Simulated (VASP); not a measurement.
# BeGaSiH (P1) in VASP: density of states with PBE

Aim: the density of states of BeGaSiH with PBE.

Program: VASP 6.6.1. These are calculated values, not measurements. Logs are shortened: lines on timing, memory, paths and dates and some standing lists are left out, and cuts for length are marked.

### Step 1. The structure

The typed cell holds 4 atoms: a = 3.675 Å, b = 3.643 Å, c = 4.223 Å, α = 87.48°, β = 93.73°, γ = 120.45°.

The cell was built by a generator and needn't be a form met in nature.

### Step 2. Density of states, PBE

File POSCAR:

```
BeGaSiH
1.0
    3.6734970000     -0.0045650000     -0.1186900000
   -1.8407020000      3.1429950000      0.0796100000
   -0.1381780000      0.0272420000      4.2207860000
H Si Ga Be
1 1 1 1
Direct
    0.6693480000      0.2656490000      0.9539310000
    0.3054300000      0.6819220000      0.4445120000
    0.6834740000      0.2785860000      0.5701040000
    0.0089120000      0.9828630000      0.0276840000
```

File INCAR.step1:

```
  ALGO = Normal
  EDIFF = 1E-7
  ENCUT = 520
  GGA = PE
  ISIF = 2
  ISMEAR = -1
  LASPH = True
  LCHARG = True
  LREAL = False
  LWAVE = False
  NBANDS = 18
  NELM = 100
  PREC = Accurate
  SIGMA = 0.1
```

File KPOINTS.step1:

```
Automatic mesh
0
Gamma
  6 6 4
  0 0 0.5
```

File INCAR.step2:

```
  ALGO = Normal
  EDIFF = 1E-7
  ENCUT = 520
  GGA = PE
  ICHARG = 11
  ISIF = 2
  ISMEAR = -5
  LASPH = True
  LCHARG = False
  LORBIT = 11
  LREAL = False
  LWAVE = False
  NEDOS = 1001
  NELM = 100
  PREC = Accurate
  SIGMA = 0.1
```

File KPOINTS.step2:

```
k-points
0
Gamma
  9 9 6
```

Potentials or basis: VASP PAW PBE potentials, release 64 (H, Si, Ga_d, Be).

Run with:

```
> cat potpaw_PBE.64/H/POTCAR potpaw_PBE.64/Si/POTCAR potpaw_PBE.64/Ga_d/POTCAR potpaw_PBE.64/Be/POTCAR > POTCAR
> cp INCAR.step1 INCAR
> cp KPOINTS.step1 KPOINTS
> mpirun -np 1 vasp_std > vasp.out
> cp INCAR.step2 INCAR
> cp KPOINTS.step2 KPOINTS
> mpirun -np 1 vasp_std > vasp.out
```

OUTCAR:

```text
EDIFF = 1E-7
   ENCUT = 520
   GGA = PE
   ICHARG = 11
   ISIF = 2
   ISMEAR = -5
   LASPH = True
   LORBIT = 11
   LREAL = False
   NELM = 100
   PREC = Accurate

 ion  position               nearest neighbor table
   1  0.669  0.266  0.954-   3 1.62
   2  0.305  0.682  0.445-   3 1.97   3 2.09   3 2.51   4 2.51
   3  0.683  0.279  0.570-   1 1.62   2 1.97   2 2.09   2 2.51
   4  0.009  0.983  0.028-   2 2.51

  LATTYP: Found a triclinic cell.
 ALAT       =     3.6754167606
 B/A-ratio  =     0.9888980438
 C/A-ratio  =     1.1490220936
 COS(alpha) =     0.0216752362
 COS(beta)  =     0.0649851904
 COS(gamma) =     0.5032728190

  Lattice vectors:

 A1 = (  -3.6734970000,   0.0045650000,   0.1186900000)
 A2 = (  -1.8327950000,  -3.1384300000,   0.0390800000)
 A3 = (  -0.1381780000,   0.0272420000,   4.2207860000)

Analysis of symmetry for initial positions (statically):
=====================================================================
 Subroutine PRICEL returns:
 Original cell was already a primitive cell.

 Routine SETGRP: Setting up the symmetry group for a
 triclinic supercell.

 Subroutine GETGRP returns: Found  1 space group operations
 (whereof  1 operations were pure point group operations)
 out of a pool of  2 trial point group operations.

The static configuration has the point symmetry C_1 .

Analysis of symmetry for dynamics (positions and initial velocities):
=====================================================================
 Subroutine PRICEL returns:
 Original cell was already a primitive cell.

 Routine SETGRP: Setting up the symmetry group for a
 triclinic supercell.

 Subroutine GETGRP returns: Found  1 space group operations
 (whereof  1 operations were pure point group operations)
 out of a pool of  2 trial point group operations.

The dynamic configuration has the point symmetry C_1 .

 Subroutine INISYM returns: Found  1 space group operations
 (whereof  1 operations are pure point group operations),
 and found     1 'primitive' translations

----------------------------------------------------------------------------------------

                                     Primitive cell

  volume of cell :      48.6433

  direct lattice vectors                    reciprocal lattice vectors
     3.673497000 -0.004565000 -0.118690000     0.272673533  0.159491828  0.007897251
    -1.840702000  3.142995000  0.079610000     0.000329635  0.318412695 -0.002044323
    -0.138178000  0.027242000  4.220786000     0.007661459 -0.001520747  0.237183329

  length of vectors
     3.675416761  3.643204520  4.223135061     0.315991875  0.318419428  0.237311909

  position of ions in fractional coordinates (direct lattice)
     0.669348000  0.265649000  0.953931000
     0.305430000  0.681922000  0.444512000
     0.683474000  0.278586000  0.570104000
     0.008912000  0.982863000  0.027684000

  ion indices of the primitive-cell ions
   primitive index   ion index
                 1           1
                 2           2
                 3           3
                 4           4

----------------------------------------------------------------------------------------

 KPOINTS: k-points

Automatic generation of k-mesh.
 Grid dimensions read from file:
 generate k-points for:    9    9    6

 Generating k-lattice:

  Cartesian coordinates                     Fractional coordinates (reciprocal lattice)
     0.030297059  0.017721314  0.000877472     0.111111111 -0.000000000  0.000000000
     0.000036626  0.035379188 -0.000227147    -0.000000000  0.111111111  0.000000000
     0.001276910 -0.000253458  0.039530555     0.000000000  0.000000000  0.166666667

  Length of vectors
     0.035110208  0.035379936  0.039551985

  Shift w.r.t. Gamma in fractional coordinates (k-lattice)
     0.000000000  0.000000000  0.000000000

 TETIRR: Found   1456 inequivalent tetrahedra from     2916

 Subroutine IBZKPT returns following result:
 ===========================================

 Found    244 irreducible k-points:

 Following reciprocal coordinates:
            Coordinates               Weight
  0.000000  0.000000  0.000000      1.000000
  0.111111 -0.000000 -0.000000      2.000000
  0.222222  0.000000  0.000000      2.000000
  0.333333  0.000000  0.000000      2.000000
  0.444444  0.000000  0.000000      2.000000
 -0.000000  0.111111  0.000000      2.000000
[... 16 lines left out ...]
 -0.111111  0.222222  0.000000      2.000000
  0.000000  0.333333  0.000000      2.000000
 [... further k-points ...]
   k-points           NKPTS =    244   k-points in BZ     NKDIM =    244   number of bands    NBANDS=     14
   number of dos      NEDOS =   1001   number of ions     NIONS =      4
   total plane-waves  NPLWV =  25088
   dimension x,y,z NGX =    28 NGY =   28 NGZ =   32
   dimension x,y,z NGXF=    56 NGYF=   56 NGZF=   64
   ions per type =               1   1   1   1
   NGX,Y,Z   is equivalent  to a cutoff of  12.66, 12.78, 12.60 a.u.
   NGXF,Y,Z  is equivalent  to a cutoff of  25.33, 25.55, 25.19 a.u.
 SYSTEM =  unknown system
   PREC   = accura    normal or accurate (medium, high low for compatibility)
   ISTART =      0    job   : 0-new  1-cont  2-samecut
   ICHARG =     11    charge: 1-file 2-atom 10-const
   ISPIN  =      1    spin polarized calculation?
   LNONCOLLINEAR =      F non collinear calculations
   LSORBIT =      F    spin-orbit coupling
   LASPH  =      T    aspherical Exc in radial PAW
   ENCUT  =  520.0 eV  38.22 Ry    6.18 a.u.   6.83  6.77  7.85*2*pi/ulx,y,z
   NELM   =    100;   NELMIN=  2; NELMDL=  0     # of ELM steps
   EDIFF  = 0.1E-06   stopping-criterion for ELM
   LREAL  =      F    real-space projection
   EDIFFG = 0.1E-05   stopping-criterion for IOM
   NSW    =      0    number of steps for IOM
   IBRION =     -1    ionic relax: 0-MD 1-quasi-New 2-CG
   NFREE  =      0    steps in history (QN), initial steepest desc. (CG)
   ISIF   =      2    stress and relaxation
   ISYM   =      2    0-nonsym 1-usesym 2-fastsym
   POTIM  = 0.5000    time-step for ionic-motion
   TEBEG  =    0.0;   TEEND  =   0.0 temperature during run
   PSTRESS=    0.0 pullay stress
   NELECT =      20.0000    total number of electrons
   NUPDOWN=      -1.0000    fix difference up-down
   EMIN   =  10.00;   EMAX   =-10.00  energy-range for DOS
   EFERMI =   0.00;   METHOD = LEGACY
   ISMEAR =    -5;   SIGMA  =   0.10  broadening in eV -4-tet -1-fermi 0-gaus
   EFERMI_NEDOS =   21; number of points for ismear=-14 and -15
   IALGO  =     38    algorithm
   IMIX   =      4    mixing-type and parameters
     AMIX     =   0.40;   BMIX     =  1.00
     AMIX_MAG =   1.60;   BMIX_MAG =  1.00
  volume/ion in A,a.u.               =      12.16        82.07
  Fermi-wavevector in a.u.,A,eV,Ry     =   1.217336  2.300432 20.162570  1.481907
  Thomas-Fermi vector in A             =   2.352660
   LORBIT       =     11    0 simple, 1 ext, 2 COOP (PROOUT), +10 PAW based schemes
   GGA     = PE    functional components
   LHFCALC =     F    Hartree Fock is set to
   AEXX    =    0.0000 exact exchange contribution
   IVDW    =     0    specifies the selected vdW correction
   LEPSILON=     F    determine dielectric tensor
   LRPA    =     F    only Hartree local field effects (RPA)
 non-spin polarized calculation
 Fermi weights with tetrahedron method with Bloechl corrections
  energy-cutoff  :      520.00
  volume of cell :       48.64
 maximum number of plane-waves:      1328

 number of electron      20.0000003 magnetization

 Free energy of the ion-electron system (eV)
  ---------------------------------------------------
  ext. energy  EPLUGINS =         0.00000000
  ---------------------------------------------------
  free energy    TOTEN  =       -10.88440331 eV

  energy without entropy =      -10.88440331  energy(sigma->0) =      -10.88440331

 E-fermi :   6.0808     XC(G=0): -10.4181

 val. band max:        6.4156028228   @ k =  -0.0000   0.1111   0.3333
 cond. band min:       5.8925184171   @ k =   0.2222   0.2222   0.5000
 fundamental gap:     -0.5230844057
 Fermi energy:         6.0808443147

 k-point     1 :       0.0000    0.0000    0.0000
  band No.  band energies     occupation
      1      -9.5641      2.00000
      2      -9.3917      2.00000
      3      -9.2743      2.00000
      4      -9.2012      2.00000
      5      -9.1319      2.00000
      6      -6.4567      2.00000
      7       1.1865      2.00000
      8       2.8720      2.00000
      9       5.3801      2.00000
     10       7.2681     -0.20750
     11       7.6502      0.00000
     12       8.6066      0.00000
     13       9.0244      0.00000
     14      11.0104      0.00000

 k-point     2 :       0.1111   -0.0000   -0.0000
  band No.  band energies     occupation
      1      -9.5489      2.00000
      2      -9.3944      2.00000
      3      -9.2722      2.00000
      4      -9.2030      2.00000
      5      -9.1336      2.00000
      6      -6.2922      2.00000
      7       1.2434      2.00000
      8       3.0154      2.00000
      9       4.2759      2.00000
     10       6.3178      0.90090
     11       7.5970      0.00000
     12       8.9065      0.00000
     13      10.0591      0.00000
     14      11.7712      0.00000
[... 343 lines left out ...]
      1      -9.5538      2.00000
      2      -9.3821      2.00000
      3      -9.2629      2.00000
      4      -9.2051      2.00000
      5      -9.1395      2.00000
      6      -5.9611      2.00000
      7       1.3754      2.00000
      8       3.1854      2.00000
      9       3.7190      2.00000
     10       4.1953      2.03922
     11       7.9584      0.00000
     12       9.1851      0.00000
     13      10.6673      0.00000
     14      11.6079      0.00000

 k-point    24 :       0.0000    0.3333    0.0000
  band No.  band energies     occupation
      1      -9.4948      2.00000
      2      -9.3829      2.00000
      3      -9.2451      2.00000
      4      -9.2291      2.00000
      5      -9.1385      2.00000
      6      -4.9298      2.00000
      7      -0.4268      2.00000
      8       2.8762      2.00000
      9       4.0440      2.00000
     10       4.4050      2.00000
     11       6.3579      0.00079
     12       8.3587      0.00000
     13       9.5399      0.00000
     14      10.7780      0.00000

 [... further k-points ...]

------------------------ aborting loop because EDIFF is reached ----------------------------------------

  FORCE on cell =-STRESS in cart. coord.  units (eV):
  Direction    XX          YY          ZZ          XY          YZ          ZX
  --------------------------------------------------------------------------------------
  -------------------------------------------------------------------------------------
  Total        3.4025369     15.1130410      3.7983538      6.1318365      2.4434518     -1.2197025
  in kB      112.0702634    497.7822528    125.1073901    201.9659310     80.4806217    -40.1736659
  external PRESSURE =     244.9866354 kB  Pullay stress =       0.0000000 kB

 VOLUME and BASIS-vectors are now :
 -----------------------------------------------------------------------------
  energy-cutoff  :      520.00
  volume of cell :       48.64
      direct lattice vectors                 reciprocal lattice vectors
     3.673497000 -0.004565000 -0.118690000     0.272673533  0.159491828  0.007897251
    -1.840702000  3.142995000  0.079610000     0.000329635  0.318412695 -0.002044323
    -0.138178000  0.027242000  4.220786000     0.007661459 -0.001520747  0.237183329

 POSITION                                       TOTAL-FORCE (eV/Angst)
 -----------------------------------------------------------------------------------
      1.83805      0.85786      3.96804         0.074568     -0.095550      0.990125
     -0.19464      2.15399      1.89423         1.893013     -4.337198     -3.873643
      1.91917      0.88801      2.34734        -1.959686      4.281912      2.693393
     -1.78025      3.08985      0.19404        -0.007895      0.150836      0.190124
 -----------------------------------------------------------------------------------
    total drift:                                0.000852     -0.001348      0.003753

  FREE ENERGIE OF THE ION-ELECTRON SYSTEM (eV)
  ---------------------------------------------------
  free  energy   TOTEN  =       -10.8844033081 eV

  energy  without entropy=      -10.8844033081  energy(sigma->0) =      -10.88440331

 total charge

# of ion       s       p       d       tot
------------------------------------------
    1        0.511   0.018   0.000   0.529
    2        0.801   1.036   0.000   1.837
    3        0.989   1.209  10.055  12.252
    4        0.368   0.322   0.000   0.690
--------------------------------------------------
tot          2.669   2.584  10.055  15.308
```

Wall time 86 s (1 thread of AMD EPYC 7R13 (Zen 3), shared host); peak memory 0.29 GiB.

Results:

* Valence electrons inside the program's atomic spheres: H 0.53; Si 1.84; Ga 12.25; Be 0.69

States per cell in windows of 1 eV (zero at the Fermi level; states under -8 eV left out):
```tsv
from (eV)	total	Ga3_p	Be4_p	Si2_p	Be4_s	Ga3_s	H1_s
-8.0	0.99	0.12	0.02	0.04	0.03	0.08	0.09
-7.0	0.64	0.08	0.02	0.03	0.02	0.04	0.06
-6.0	0.83	0.12	0.03	0.07	0.02	0.06	0.06
-5.0	0.84	0.14	0.02	0.10	0.03	0.06	0.04
-4.0	0.94	0.16	0.03	0.13	0.04	0.06	0.04
-3.0	1.30	0.21	0.05	0.21	0.06	0.05	0.04
-2.0	1.42	0.19	0.07	0.24	0.07	0.04	0.05
-1.0	0.88	0.09	0.05	0.14	0.05	0.02	0.04
0.0	1.04	0.06	0.09	0.10	0.11	0.04	0.03
1.0	1.14	0.08	0.15	0.09	0.09	0.05	0.02
2.0	1.42	0.12	0.23	0.09	0.06	0.06	0.03
3.0	1.91	0.17	0.37	0.12	0.06	0.05	0.04
4.0	1.29	0.13	0.24	0.09	0.04	0.03	0.03
5.0	0.81	0.10	0.12	0.06	0.03	0.02	0.02
6.0	0.36	0.05	0.07	0.03	0.01	0.01	0.01
7.0	0.03	0.00	0.01	0.00	0.00	0.00	0.00
```

Caveat: the k mesh is coarse (spacing up to 0.37 Å⁻¹), so the values aren't converged; tetrahedron occupations give inexact forces and stress in metals.
